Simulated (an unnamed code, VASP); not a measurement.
# Two plane-wave programs on BePtC3

File INCAR:

```
ALGO     = Normal         # electronic algorithm
EDIFF    = 1E-6           # SCF threshold, eV
EDIFFG   = -0.04          # ionic threshold
ENCUT    = 600            # plane-wave cutoff, eV
GGA      = PE             # functional
IBRION   = 2              # ionic algorithm
ISIF     = 3              # what is computed and relaxed
ISMEAR   = 0              # smearing method
LASPH    = True           # aspherical terms in the spheres
LCHARG   = False          # write CHGCAR
LREAL    = False          # projectors in reciprocal space
LWAVE    = False          # write WAVECAR
NELM     = 80             # most SCF steps
NSW      = 90             # ionic steps
PREC     = Accurate       # precision mode
SIGMA    = 0.1            # smearing width, eV
```

File KPOINTS:

```
k-points
0
Gamma
  4 4 4
```

Contents of POSCAR:

```
BePtC3
1.0
    4.0270044500      0.0000000000      0.0000000000
    0.0000000000      4.0270044500      0.0000000000
    0.0000000000      0.0000000000      4.0270044500
Be Pt C
1 1 3
Direct
    0.5000000000      0.5000000000      0.5000000000
    0.0000000000      0.0000000000      0.0000000000
    0.5000000000      0.5000000000      0.0000000000
    0.0000000000      0.5000000000      0.5000000000
    0.5000000000      0.0000000000      0.5000000000
```

Input for the unnamed code:

```yaml
crystal:
  lattice:
    - [4.02700445, 0.0, 0.0]
    - [0.0, 4.02700445, 0.0]
    - [0.0, 0.0, 4.02700445]
  atoms:
    - { symbol: Be, position: [0.5, 0.5, 0.5] }
    - { symbol: Pt, position: [0.0, 0.0, 0.0] }
    - { symbol: C, position: [0.5, 0.5, 0.0] }
    - { symbol: C, position: [0.0, 0.5, 0.5] }
    - { symbol: C, position: [0.5, 0.0, 0.5] }
basis:
  ecutwfc: 420
kpoints:
  mp_grid: { grid: [4, 4, 4] }
hamiltonian:
  xc: pbe
scf:
  occupations: { method: gaussian, width: 0.1 }
  lower_state_search: "off"
output:
  forces: true
  stress: true
  eigenvalues: true
relax:
  adjacent_minimum: "off"
  f_tol: 0.04
  max_steps: 70
  cell: { stress_tol: 0.4 }
```

Change from the starting cell: species swapped into the Rb3AuO type (Pm-3m, No. 221).

Alike in both runs: task relaxation of cell and atoms; functional PBE; k mesh 4 × 4 × 4; occupations gaussian, width 0.1 eV; no spin polarisation.

|  | VASP | unnamed code |
| --- | --- | --- |
| version | VASP 6.6.1 | unnamed code |
| potentials or method | VASP PAW PBE potentials, release 64 (Be, Pt, C) | scalar-relativistic, plane waves, PAW |
| plane-wave cutoff (eV) | 600 | 420 |
| valence electrons in the cell | 24 | 32 |

```tsv
	VASP	unnamed code	unnamed code less VASP
gap on the k mesh at the Fermi level, each at its own relaxed structure (eV)	none	none	-
relaxed volume (Å³/atom)	9.37	9.40	+0.028
relaxed cell length with the largest relative difference (Å)	3.605	3.608	+0.0036
energy change over the relaxation (meV/atom)	-431	-430	+1.0
```

A gap of «none» marks a metal or a gap that the smearing closes. The two sets of potentials don't hold the same shells in valence.

Caveats: the k mesh is coarse (spacing up to 0.39 Å⁻¹), so the values aren't converged; the volume moved by over 15 %. Spin-orbit coupling is left out, which matters for the levels of Pt.

Cost of the runs:

- unnamed code: 7.6 s of wall time on 1 thread of an Intel Xeon Platinum 8259CL (Skylake/Cascade Lake), started by `dft run input.yaml --threads 1 --pin off --max-ram 2048MiB --backend cpu --events-out ev --progress --plain --runs-dir out`.

Each run was timed once on a shared host, so it is rough. The unnamed code's time covers its whole relaxation, of 6 steps. The unnamed code was a development build.
